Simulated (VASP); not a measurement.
# SrV2P2 (I4/mmm) in VASP: single point with PBE

Aim: the single point of SrV2P2 with PBE.

Program: VASP 6.6.1. These are calculated values, not measurements. Logs are shortened: lines on timing, memory, paths and dates and some standing lists are left out, and cuts for length are marked.

## 1. The cell of the first run

Symmetry: I4/mmm, No. 139, tetragonal system. The conventional cell has a = 3.787 Å, b = 3.787 Å, c = 12.808 Å, α = 90.00°, β = 90.00°, γ = 90.00°. Sr (site symmetry 4/mmm) has 8 P at 3.18 Å and 8 V at 3.72 Å and 4 Sr at 3.79 Å within 4.2 Å. Within 3.2 Å of V (site symmetry -4m2) lie 4 P at 2.40 Å and 4 V at 2.68 Å. P (site symmetry 4mm) has 4 V at 2.40 Å and 4 Sr at 3.18 Å within 3.2 Å.

## 2. Single point, PBE, collinear spin, ferromagnetic start

INCAR reads:

```
PREC = Accurate
ENCUT = 520
EDIFF = 1E-7
ISMEAR = -1
SIGMA = 0.05
LREAL = False
LASPH = True
NELM = 150
ALGO = Normal
ISIF = 2
LWAVE = False
LCHARG = False
ISPIN = 2
MAGMOM = 0 1.5 1.5 0 0
LORBIT = 11
LMAXMIX = 4
GGA = PE
NBANDS = 35
KPAR = 4
```

KPOINTS reads:

```
regular mesh
0
Gamma
  14 14 14
```

POSCAR reads:

```
SrV2P2
1.0
   -1.8936795600      1.8936795600      6.4038259200
    1.8936795600     -1.8936795600      6.4038259200
    1.8936795600      1.8936795600     -6.4038259200
Sr V P
1 2 2
Direct
    0.0000000000      0.0000000000      0.0000000000
    0.7500000000      0.2500000000      0.5000000000
    0.2500000000      0.7500000000      0.5000000000
    0.6344692700      0.6344692700      0.0000000000
    0.3655307300      0.3655307300      0.0000000000
```

Potentials or basis: VASP PAW PBE potentials, release 64 (Sr_sv, V_sv, P).

Run with:

```bash
> cat potpaw_PBE.64/Sr_sv/POTCAR potpaw_PBE.64/V_sv/POTCAR potpaw_PBE.64/P/POTCAR > POTCAR
> mpirun -np 4 vasp_std > vasp.out
```

OUTCAR:

```text
PREC = Accurate
   ENCUT = 520
   EDIFF = 1E-7
   ISMEAR = -1
   LREAL = False
   LASPH = True
   NELM = 150
   ISIF = 2
   ISPIN = 2
   LORBIT = 11
   GGA = PE

 ion  position               nearest neighbor table
   1  0.000  0.000  0.000-   4 3.18   5 3.18   4 3.18   5 3.18   4 3.18   5 3.18   5 3.18   4 3.18
                             2 3.72   3 3.72   2 3.72   3 3.72   2 3.72   2 3.72   3 3.72   3 3.72
   2  0.750  0.250  0.500-   5 2.40   4 2.40   5 2.40   4 2.40   3 2.68   3 2.68   3 2.68   3 2.68
                             1 3.72   1 3.72   1 3.72   1 3.72
   3  0.250  0.750  0.500-   5 2.40   4 2.40   5 2.40   4 2.40   2 2.68   2 2.68   2 2.68   2 2.68
                             1 3.72   1 3.72   1 3.72   1 3.72
   4  0.634  0.634  0.000-   3 2.40   2 2.40   2 2.40   3 2.40   1 3.18   1 3.18   1 3.18   1 3.18

   5  0.366  0.366  0.000-   2 2.40   3 2.40   3 2.40   2 2.40   1 3.18   1 3.18   1 3.18   1 3.18

  LATTYP: Found a body centered tetragonal cell.
 ALAT       =     3.7873591200
 C/A-ratio  =     3.3816840268

  Lattice vectors:

 A1 = (  -1.8936795600,   1.8936795600,   6.4038259200)
 A2 = (   1.8936795600,  -1.8936795600,   6.4038259200)
 A3 = (   1.8936795600,   1.8936795600,  -6.4038259200)

Analysis of symmetry for initial positions (statically):
=====================================================================
 Subroutine PRICEL returns:
 Original cell was already a primitive cell.

 Routine SETGRP: Setting up the symmetry group for a
 body centered tetragonal supercell.

 Subroutine GETGRP returns: Found 16 space group operations
 (whereof 16 operations were pure point group operations)
 out of a pool of 16 trial point group operations.

The static configuration has the point symmetry D_4h.

Analysis of symmetry for dynamics (positions and initial velocities):
=====================================================================
 Subroutine PRICEL returns:
 Original cell was already a primitive cell.

 Routine SETGRP: Setting up the symmetry group for a
 body centered tetragonal supercell.

 Subroutine GETGRP returns: Found 16 space group operations
 (whereof 16 operations were pure point group operations)
 out of a pool of 16 trial point group operations.

The dynamic configuration has the point symmetry D_4h.

Analysis of structural, dynamic, and magnetic symmetry:
=====================================================================
[... 145 lines left out ...]
   LEPSILON=     F    determine dielectric tensor
   LRPA    =     F    only Hartree local field effects (RPA)
 spin polarized calculation
  energy-cutoff  :      520.00
  volume of cell :       91.86
 maximum number of plane-waves:      2496
 NGX is ok and might be reduce to    54
   NGX = 25   NGY = 25   NGZ = 25

 number of electron      45.9999993 magnetization       0.0000462

 number of electron      45.9999993 magnetization      -0.0000535

 Free energy of the ion-electron system (eV)
  ---------------------------------------------------
  ext. energy  EPLUGINS =         0.00000000
  ---------------------------------------------------
  free energy    TOTEN  =       -34.69311293 eV

  energy without entropy =      -34.66843134  energy(sigma->0) =      -34.68077214

 E-fermi :   6.9157     XC(G=0): -10.7590

 val. band max:        6.9144942793   @ k =  -0.2143  -0.4286   0.0714
 cond. band min:       6.9157808318   @ k =  -0.2143   0.1429   0.0000
 fundamental gap:      0.0012865525
 Fermi energy:         6.9156600094

 spin component 1

 k-point     1 :       0.0000    0.0000    0.0000
  band No.  band energies     occupation
      1     -57.2930      1.00000
      2     -57.1728      1.00000
      3     -31.2817      1.00000
      4     -31.2817      1.00000
      5     -31.2281      1.00000
      6     -31.1094      1.00000
[... 901 lines left out ...]
     34      11.8321      0.00000
     35      12.7423      0.00000

 [... further k-points ...]

 spin component 2

 k-point     1 :       0.0000    0.0000    0.0000
  band No.  band energies     occupation
      1     -57.2930      1.00000
      2     -57.1728      1.00000
      3     -31.2817      1.00000
      4     -31.2817      1.00000
      5     -31.2281      1.00000
      6     -31.1094      1.00000
[... 901 lines left out ...]
     34      11.8321      0.00000
     35      12.7422      0.00000

 [... further k-points ...]

------------------------ aborting loop because EDIFF is reached ----------------------------------------

  FORCE on cell =-STRESS in cart. coord.  units (eV):
  Direction    XX          YY          ZZ          XY          YZ          ZX
  --------------------------------------------------------------------------------------
  -------------------------------------------------------------------------------------
  Total        0.1220218      0.1220218      0.1039803      0.0000000      0.0000000      0.0000000
  in kB        2.1283129      2.1283129      1.8136326      0.0000000      0.0000000      0.0000000
  external PRESSURE =       2.0234195 kB  Pullay stress =       0.0000000 kB

 VOLUME and BASIS-vectors are now :
 -----------------------------------------------------------------------------
  energy-cutoff  :      520.00
  volume of cell :       91.86
      direct lattice vectors                 reciprocal lattice vectors
    -1.893679560  1.893679560  6.403825920     0.000000000  0.264036224  0.078078325
     1.893679560 -1.893679560  6.403825920     0.264036224  0.000000000  0.078078325
     1.893679560  1.893679560 -6.403825920     0.264036224  0.264036224  0.000000000

 POSITION                                       TOTAL-FORCE (eV/Angst)
 -----------------------------------------------------------------------------------
      0.00000      0.00000      0.00000        -0.000000     -0.000000     -0.000000
     -0.00000      1.89368      3.20191        -0.000000     -0.000000     -0.000000
      1.89368     -0.00000      3.20191        -0.000000     -0.000000     -0.000000
      0.00000      0.00000      8.12606         0.000000      0.000000     -0.000181
      0.00000      0.00000      4.68159         0.000000      0.000000      0.000181
 -----------------------------------------------------------------------------------
    total drift:                               -0.000000      0.000000      0.000000

  FREE ENERGIE OF THE ION-ELECTRON SYSTEM (eV)
  ---------------------------------------------------
  free  energy   TOTEN  =       -34.6931129326 eV

  energy  without entropy=      -34.6684313442  energy(sigma->0) =      -34.68077214

 total charge

# of ion       s       p       d       tot
------------------------------------------
    1        2.008   5.779   0.244   8.031
    2        2.265   6.220   3.125  11.610
    3        2.265   6.220   3.125  11.610
    4        1.026   1.536   0.000   2.562
    5        1.026   1.536   0.000   2.562
--------------------------------------------------
tot          8.590  21.292   6.493  36.375

 magnetization (x)

# of ion       s       p       d       tot
------------------------------------------
    1        0.000   0.000  -0.000  -0.000
    2       -0.000  -0.000  -0.000  -0.000
    3       -0.000  -0.000  -0.000  -0.000
    4        0.000   0.000   0.000   0.000
    5        0.000   0.000   0.000   0.000
--------------------------------------------------
tot          0.000   0.000  -0.000  -0.000
```

OSZICAR:

```text
N       E                     dE             d eps       ncg     rms          rms(c)
DAV:   1     0.496039331279E+03    0.49604E+03   -0.24773E+04 34344   0.131E+03
DAV:   2    -0.120042409096E+02   -0.50804E+03   -0.48996E+03 34974   0.401E+02
DAV:   3    -0.375959001787E+02   -0.25592E+02   -0.24849E+02 42312   0.936E+01
DAV:   4    -0.385366225563E+02   -0.94072E+00   -0.93545E+00 54153   0.145E+01
DAV:   5    -0.385536908145E+02   -0.17068E-01   -0.17046E-01 44939   0.176E+00    0.348E+01
DAV:   6    -0.369242983473E+02    0.16294E+01   -0.35158E+01 40846   0.398E+01    0.141E+01
DAV:   7    -0.351634895551E+02    0.17608E+01   -0.16077E+01 41463   0.309E+01    0.134E+01
DAV:   8    -0.347154828243E+02    0.44801E+00   -0.20308E+00 39865   0.855E+00    0.479E+00
DAV:   9    -0.346920936126E+02    0.23389E-01   -0.28467E-01 44087   0.290E+00    0.169E+00
DAV:  10    -0.346933148757E+02   -0.12213E-02   -0.17005E-02 43430   0.680E-01    0.952E-01
DAV:  11    -0.346932662283E+02    0.48647E-04   -0.67855E-03 46781   0.557E-01    0.300E-01
DAV:  12    -0.346931448722E+02    0.12136E-03   -0.13068E-03 40926   0.210E-01    0.163E-01
DAV:  13    -0.346931264736E+02    0.18399E-04   -0.18062E-04 44393   0.801E-02    0.559E-02
DAV:  14    -0.346931104415E+02    0.16032E-04   -0.63439E-05 40880   0.352E-02    0.232E-02
DAV:  15    -0.346931127627E+02   -0.23212E-05   -0.13577E-05 40698   0.166E-02    0.112E-02
DAV:  16    -0.346931131275E+02   -0.36475E-06   -0.58594E-07 43172   0.374E-03    0.655E-03
DAV:  17    -0.346931129715E+02    0.15598E-06   -0.15335E-07 32309   0.237E-03    0.426E-03
DAV:  18    -0.346931129326E+02    0.38915E-07   -0.14239E-07 32031   0.209E-03
   1 F= -.34693113E+02 E0= -.34680772E+02  d E =-.246816E-01  mag=    -0.0000
```

stdout:

```text
POSCAR found type information on POSCAR SrV P
 POSCAR found :  3 types and       5 ions
 scaLAPACK will be used
 LDA part: xc-table for (Slater+PW92), standard interpolation
 POSCAR, INCAR and KPOINTS ok, starting setup
 FFT: planning ... GRIDC
 FFT: planning ... GRID_SOFT
 FFT: planning ... GRID
 WAVECAR not read
 entering main loop
```

Wall time 14 min (4 MPI ranks of Intel Xeon 6975P-C (Granite Rapids), shared host); peak memory 1.4 GiB.

Results:

```
Free energy                                           : -34.6931 eV
Pressure                                              : 0.2 GPa
Band gap on the k mesh                                : zero (filled and empty bands overlap)
Net moment                                            : 0.00 μB per cell
Valence electrons inside the program's atomic spheres : Sr 8.03; V 11.61; P 2.56
```

Caveat: the moments typed at the start vanished in this run.
